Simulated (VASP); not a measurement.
Output of a VASP run:

**OSZICAR**
```
...
DAV:   2    -0.972227908528E+02    0.80019E-01   -0.12730E+01  4522   0.261E+01    0.701E+00
DAV:   3    -0.966829060978E+02    0.53988E+00   -0.28684E+00  4520   0.124E+01    0.990E-01
DAV:   4    -0.966828196643E+02    0.86433E-04   -0.12292E-01  4864   0.170E+00    0.752E-01
DAV:   5    -0.966782262093E+02    0.45935E-02   -0.11328E-02  4324   0.814E-01    0.226E-01
DAV:   6    -0.966782513202E+02   -0.25111E-04   -0.12215E-03  4806   0.220E-01    0.971E-02
DAV:   7    -0.966782276231E+02    0.23697E-04   -0.17374E-04  4254   0.112E-01    0.460E-02
DAV:   8    -0.966782226292E+02    0.49939E-05   -0.32415E-05  4170   0.360E-02    0.181E-02
DAV:   9    -0.966782209937E+02    0.16356E-05   -0.64873E-06  3816   0.154E-02    0.576E-03
DAV:  10    -0.966782230546E+02   -0.20609E-05   -0.97660E-07  2136   0.840E-03    0.257E-03
DAV:  11    -0.966782260343E+02   -0.29797E-05   -0.52515E-07  2100   0.431E-03    0.996E-04
DAV:  12    -0.966782262125E+02   -0.17819E-06   -0.13586E-07  2072   0.248E-03
   2 F= -.96678226E+02 E0= -.96676987E+02  d E =0.326517E-02  mag=     3.9783
       N       E                     dE             d eps       ncg     rms          rms(c)
DAV:   1    -0.968745003903E+02   -0.19627E+00   -0.29254E+00  4098   0.167E+01    0.421E+00
DAV:   2    -0.968280594283E+02    0.46441E-01   -0.35072E+00  4442   0.137E+01    0.352E+00
DAV:   3    -0.966883293575E+02    0.13973E+00   -0.79214E-01  4440   0.675E+00    0.568E-01
DAV:   4    -0.966882711452E+02    0.58212E-04   -0.29423E-02  4582   0.795E-01    0.387E-01
DAV:   5    -0.966867882698E+02    0.14829E-02   -0.33033E-03  4334   0.468E-01    0.979E-02
DAV:   6    -0.966868401807E+02   -0.51911E-04   -0.24215E-04  4774   0.924E-02    0.642E-02
DAV:   7    -0.966868648052E+02   -0.24624E-04   -0.75283E-05  4150   0.752E-02    0.165E-02
DAV:   8    -0.966868758870E+02   -0.11082E-04   -0.14494E-05  4140   0.306E-02    0.453E-03
DAV:   9    -0.966868731686E+02    0.27184E-05   -0.13819E-06  2246   0.727E-03    0.266E-03
DAV:  10    -0.966868725548E+02    0.61384E-06   -0.50723E-07  2088   0.559E-03
   3 F= -.96686873E+02 E0= -.96685494E+02  d E =-.538117E-02  mag=     3.9847
       N       E                     dE             d eps       ncg     rms          rms(c)
DAV:   1    -0.966869844861E+02   -0.11132E-03   -0.16921E-03  4122   0.403E-01    0.101E-01
DAV:   2    -0.966869538199E+02    0.30666E-04   -0.20668E-03  4476   0.334E-01    0.855E-02
DAV:   3    -0.966868680241E+02    0.85796E-04   -0.46181E-04  4476   0.162E-01    0.132E-02
DAV:   4    -0.966868708203E+02   -0.27962E-05   -0.17581E-05  4156   0.197E-02    0.953E-03
DAV:   5    -0.966868688613E+02    0.19590E-05   -0.17818E-06  2184   0.112E-02    0.213E-03
DAV:   6    -0.966868696209E+02   -0.75968E-06   -0.41157E-07  2052   0.309E-03
   4 F= -.96686870E+02 E0= -.96685488E+02  d E =-.537824E-02  mag=     3.9849
       N       E                     dE             d eps       ncg     rms          rms(c)
DAV:   1    -0.966842325595E+02    0.26363E-02   -0.13498E-01  5288   0.847E+00    0.163E-01
DAV:   2    -0.966871905998E+02   -0.29580E-02   -0.27058E-02  4156   0.111E+00    0.797E-02
DAV:   3    -0.966872648396E+02   -0.74240E-04   -0.62494E-04  5330   0.178E-01    0.495E-02
DAV:   4    -0.966872588564E+02    0.59832E-05   -0.23817E-05  4890   0.484E-02    0.339E-02
DAV:   5    -0.966872619014E+02   -0.30451E-05   -0.13152E-05  5128   0.560E-02    0.920E-03
DAV:   6    -0.966872623060E+02   -0.40459E-06   -0.26422E-06  3002   0.146E-02
   5 F= -.96687262E+02 E0= -.96685903E+02  d E =-.392685E-03  mag=     3.9852
```

File OUTCAR:
```
------------------------ aborting loop because EDIFF is reached ----------------------------------------
  FORCE on cell =-STRESS in cart. coord.  units (eV):
  Direction    XX          YY          ZZ          XY          YZ          ZX
  --------------------------------------------------------------------------------------
  Total        0.0099149      0.0099149      0.0099149      0.0000000      0.0000000      0.0000000
  in kB        0.1768192      0.1768192      0.1768192      0.0000000      0.0000000      0.0000000
  external PRESSURE =       0.1768192 kB  Pullay stress =       0.0000000 kB
  volume of cell :       89.84
      direct lattice vectors                 reciprocal lattice vectors
     4.478751949  0.000000000 -0.000000000     0.223276487  0.000000000 -0.000000000
    -0.000000000  4.478751949 -0.000000000    -0.000000000  0.223276487 -0.000000000
     0.000000000  0.000000000  4.478751949     0.000000000  0.000000000  0.223276487
 POSITION                                       TOTAL-FORCE (eV/Angst)
 -----------------------------------------------------------------------------------
      1.62695      0.61242      3.86633        -0.000443      0.000443     -0.000443
      0.61242      3.86633      1.62695         0.000443     -0.000443     -0.000443
      3.86633      1.62695      0.61242        -0.000443     -0.000443      0.000443
      2.85180      2.85180      2.85180         0.000443      0.000443      0.000443
      2.92978      3.78835      0.69040        -0.000617      0.000617     -0.000617
      3.78835      0.69040      2.92978         0.000617     -0.000617     -0.000617
      0.69040      2.92978      3.78835        -0.000617     -0.000617      0.000617
      1.54897      1.54897      1.54897         0.000617      0.000617      0.000617
 -----------------------------------------------------------------------------------
    total drift:                                0.000002      0.000004      0.000000
  FREE ENERGIE OF THE ION-ELECTRON SYSTEM (eV)
  ---------------------------------------------------
  free  energy   TOTEN  =       -96.6872623060 eV

  energy  without entropy=      -96.6831834308  energy(sigma->0) =      -96.68590268

 total charge

# of ion       s       p       d       tot
------------------------------------------
    1        0.368   6.422   5.294  12.084
    2        0.368   6.422   5.294  12.084
    3        0.368   6.422   5.294  12.084
    4        0.368   6.422   5.294  12.084
    5        0.733   0.933   0.000   1.665
    6        0.733   0.933   0.000   1.665
    7        0.733   0.933   0.000   1.665
    8        0.733   0.933   0.000   1.665
--------------------------------------------------
tot          4.404  29.418  21.175  54.997

 magnetization (x)

# of ion       s       p       d       tot
------------------------------------------
    1       -0.001   0.006   1.116   1.121
    2       -0.001   0.006   1.116   1.121
    3       -0.001   0.006   1.116   1.121
    4       -0.001   0.006   1.116   1.121
    5       -0.019  -0.054   0.000  -0.073
    6       -0.019  -0.054   0.000  -0.073
    7       -0.019  -0.054   0.000  -0.073
    8       -0.019  -0.054   0.000  -0.073
--------------------------------------------------
tot         -0.080  -0.193   4.464   4.191

 reached required accuracy - stopping structural energy minimisation
```
(Selected blocks of OUTCAR.)

### POSCAR
```
MnSi
1
    4.4660681271     0.0000000000     0.0000000000
    0.0000000000     4.4660681271     0.0000000000
    0.0000000000    -0.0000000000     4.4660681271
Mn Si
4 4
Direct
  0.3628827708   0.1371172292   0.8628827708
  0.1371172292   0.8628827708   0.3628827708
  0.8628827708   0.3628827708   0.1371172292
  0.6371172292   0.6371172292   0.6371172292
  0.6546210951   0.8453789049   0.1546210951
  0.8453789049   0.1546210951   0.6546210951
  0.1546210951   0.6546210951   0.8453789049
  0.3453789049   0.3453789049   0.3453789049
```

Question: Write an INCAR and KPOINTS that could have produced this output.

Answer: This is not unique; one that fits is the input of the run itself, r2SCAN meta-GGA, plane waves, VASP's PBE PAW potentials (set 64).

**KPOINTS**
```
Automatic
0
Gamma
6 6 6
0 0 0
```

### INCAR
```
SYSTEM=MnSi
PREC=Accurate; ENCUT=400; LREAL=.False.
LASPH=.True.
EDIFF=1E-6; NELM=100; ALGO=Normal
LMAXMIX=4; LMIXTAU=.True.
ISMEAR=1; SIGMA=0.1
METAGGA=R2SCAN
ISPIN=2
IBRION=2; NSW=60; ISIF=3
EDIFFG=-0.02
LWAVE=.False.; LCHARG=.False.; LORBIT=10
```

POTCAR, in this order: Mn_pv Si (PBE.64 set). Program: vasp_std. The INCAR's line for the spin-polarised start is left out here.

The run has a spin-polarised start. Other spin orders were not tried in this run.

The structure comes from a computed database's MnSi entry (P2_13); how it stands against other phases isn't given here. This run relaxes it. Symmetry was kept, so distortions that lower it aren't found. The start is the result of an earlier pass.
